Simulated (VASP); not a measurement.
VASP 6.6.1 run: KH

INCAR

```
MAGMOM = 2 2
NELM = 52
NBANDS = 12
LREAL = .FALSE.
IBRION = -1
ENCUT = 250
GGA = PS
LWAVE = .FALSE.
ISIF = 2
ISPIN = 2
EDIFF = 1E-7
LASPH = .TRUE.
LCHARG = .FALSE.
PREC = Accurate
NSW = 0
ISMEAR = -1
SIGMA = 0.02
```

KPOINTS

```
KPOINTS created by Atomic Simulation Environment
0
Gamma
6 6 6
0 0 0
```

POSCAR

```
K  H
 1.0000000000000000
     0.0015000000000000    2.7898999999999998    2.9125000000000001
     2.8513999999999999    0.0073000000000000    2.9066000000000001
     2.8632000000000000    2.7957999999999998   -0.0044000000000000
 K   H
   1   1
Cartesian
  2.8321971700000002  2.7580829899999997  0.0308776700000000
  2.8491007600000002  2.8963385399999999  2.9335990800000000
```

The recommended PBE PAW datasets give the neutral cell 10 valence electrons.

Command

```
mpirun -np 1 vasp_std
```

OSZICAR

```
N       E                     dE             d eps       ncg     rms          rms(c)
DAV:   1     0.381452455843E+02    0.38145E+02   -0.29474E+03  5620   0.404E+02
DAV:   2     0.100706015174E+02   -0.28075E+02   -0.27583E+02  6524   0.136E+02
DAV:   3     0.918991118350E+01   -0.88069E+00   -0.87395E+00  8228   0.178E+01
DAV:   4     0.915777006692E+01   -0.32141E-01   -0.32117E-01  6824   0.310E+00
DAV:   5     0.915675306882E+01   -0.10170E-02   -0.10167E-02  8048   0.428E-01    0.115E+01
DAV:   6    -0.430909651154E+01   -0.13466E+02   -0.48612E+00  7508   0.542E+00    0.994E+00
DAV:   7    -0.491343352070E+01   -0.60434E+00   -0.79769E-01  6208   0.297E+00    0.413E+00
DAV:   8    -0.488694590803E+01    0.26488E-01   -0.87733E-02  6676   0.111E+00    0.386E+00
DAV:   9    -0.479251960184E+01    0.94426E-01   -0.49934E-01  6260   0.247E+00    0.121E+00
DAV:  10    -0.480525285718E+01   -0.12733E-01   -0.47712E-02  6484   0.108E+00    0.563E-01
DAV:  11    -0.480915784313E+01   -0.39050E-02   -0.61172E-03  6072   0.361E-01    0.211E-01
DAV:  12    -0.480962190514E+01   -0.46406E-03   -0.10182E-03  6360   0.142E-01    0.913E-02
DAV:  13    -0.480980519649E+01   -0.18329E-03   -0.42016E-04  6656   0.765E-02    0.465E-02
DAV:  14    -0.480986697520E+01   -0.61779E-04   -0.95891E-05  6244   0.358E-02    0.244E-02
DAV:  15    -0.480987360444E+01   -0.66292E-05   -0.10073E-05  6624   0.149E-02    0.574E-03
DAV:  16    -0.480987392232E+01   -0.31789E-06   -0.80941E-07  6792   0.423E-03    0.299E-03
DAV:  17    -0.480987398322E+01   -0.60900E-07   -0.21462E-07  6292   0.233E-03
   1 F= -.48098740E+01 E0= -.48098740E+01  d E =-.312630E-13  mag=    -0.0001
```

It converged. Results: pressure -1.4 GPa; largest force 0.13 eV/Å; magnetic moment of the cell 0.00 μB.

On sound settings PBE gives a gap of 3.42 eV on its mesh and a pressure of 0.1 GPa for the intended cell.

The run took about 46 s on one core of a shared host (Intel Xeon Platinum 8488C) and held 0.17 GiB at most.
